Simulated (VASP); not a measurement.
Data:

```
EuS
1.0
    0.00000     2.96710     2.96710
    2.96710     0.00000     2.96710
    2.96710     2.96710     0.00000
Eu S
1 1
Direct
  0.00000   0.00000   0.00000
  0.50000   0.50000   0.50000
```

All values below come from PBE0 hybrid, VASP's PBE PAW potentials (set 64) (plane waves; VASP 6.6.1). Run with 520 eV cut-off, 6×6×6 Γ-centred mesh, Gaussian smearing of 0.050 eV, potentials Eu_2 S.

The 4f electrons are frozen in the core of the lanthanide potential, so 4f levels, which can set the real gap, and their magnetism are missing.

### Question
Give the stress tensor in GPa (positive for a compressed cell).

### Answer

```
-2.81   0.00   0.00
 0.00  -2.81   0.00
 0.00   0.00  -2.81
```
The pressure is its mean diagonal, -2.81 GPa.

The compound is EuS in the rock salt structure. This cell is one point of a volume scan, at 1.03 of the reference volume. The cell's shape comes from a PBE relaxation.
